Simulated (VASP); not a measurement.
# H₂O₂: screened Coulomb integrals of an active space by constrained RPA

H₂O₂, molecule in box, 4 atoms in the cell. PBE, constrained RPA for the effective Coulomb interaction; PAW potentials O_GW, H_GW (PBE set).

Target states: HOMO-1 to LUMO+1; Empty bands asked for: 150; Cutoff of the response function (eV): 100.

## Input

INCAR.step1:
```
SYSTEM = HO
ALGO = Normal
EDIFF = 1E-7
ENCUT = 420
GGA = PE
ISMEAR = -1
LASPH = .True.
LCHARG = .False.
LWAVE = .True.
NELM = 150
PREC = Accurate
SIGMA = 0.02
```

INCAR.step2, as INCAR.step1 but for:
```
- ALGO = Normal
- NELM = 150
+ ALGO = Exact
+ LOPTICS = .True.
+ NBANDS = 157
+ NELM = 1
```

INCAR.step3:
```
ENCUT = 420
PREC = Accurate
ISMEAR = -1
SIGMA = 0.02
LASPH = True
GGA = PE
ALGO = CRPA
NBANDS = 160
ENCUTGW = 100
PRECFOCK = Fast
LOCALIZED_BASIS = BLOCH
LWAVE = False
LCHARG = False
NCRPA_BANDS = 6 7 8 9
NTARGET_STATES = 6 7 8 9
```

KPOINTS:
```
k-points
0
Gamma
  1 1 1
```

POSCAR:
```
HO
1.0
    6.2400000000      0.0000000000      0.0000000000
    0.0000000000      7.5900000000      0.0000000000
    0.0000000000      0.0000000000      6.6700000000
O H
2 2
Direct
    0.4407932700      0.4331357000      0.5223913000
    0.5265464700      0.6056653400      0.5488230800
    0.5486778800      0.3625296400      0.5878785500
    0.5592067300      0.6374703600      0.4121214500
```

Commands (each step's output is kept before the next begins):
```
cat potpaw_PBE.64/O_GW/POTCAR potpaw_PBE.64/H_GW/POTCAR > POTCAR
cp INCAR.step1 INCAR
mpirun -np 4 vasp_std > vasp.out
cp INCAR.step2 INCAR
mpirun -np 4 vasp_std > vasp.out
cp INCAR.step3 INCAR
mpirun -np 4 vasp_std > vasp.out
```

## Result

- Screened Coulomb integral, mean over all pairs of target states (eV): 8.20
- Bare Coulomb integral, mean over all pairs (eV): 10.45
- Screened exchange between different states, mean (eV): 0.43
- Bare exchange between different states, mean (eV): 0.69

Target levels:

| State | Energy (eV) | Occupation |
|---|---|---|
| 1 | -6.92 | 1.00 |
| 2 | -5.84 | 1.00 |
| 3 | -0.89 | 0.00 |
| 4 | -0.49 | 0.00 |

Screened density-density integrals (eV):

| State | 1 | 2 | 3 | 4 |
|---|---|---|---|---|
| 1 | 11.01 | 10.30 | 6.05 | 9.29 |
| 2 | 10.30 | 11.08 | 6.03 | 9.31 |
| 3 | 6.05 | 6.03 | 5.69 | 5.96 |
| 4 | 9.29 | 9.31 | 5.96 | 9.50 |

Screened exchange integrals (eV):

| State | 1 | 2 | 3 | 4 |
|---|---|---|---|---|
| 1 | 11.01 | 1.16 | 0.07 | 0.54 |
| 2 | 1.16 | 11.08 | 0.07 | 0.50 |
| 3 | 0.07 | 0.07 | 5.69 | 0.24 |
| 4 | 0.54 | 0.50 | 0.24 | 9.50 |

Bare density-density integrals (eV):

| State | 1 | 2 | 3 | 4 |
|---|---|---|---|---|
| 1 | 14.94 | 14.22 | 6.66 | 12.54 |
| 2 | 14.22 | 15.19 | 6.64 | 12.64 |
| 3 | 6.66 | 6.64 | 6.17 | 6.55 |
| 4 | 12.54 | 12.64 | 6.55 | 12.37 |

Limits: state 3 reaches far out, so the box's size bears on the integrals with it; the molecule sits in a small periodic box, and no larger one was tried.

VASP 6.6.1 took 168 s on 4 cores (Intel Xeon 6975P-C (Granite Rapids)), a shared host.
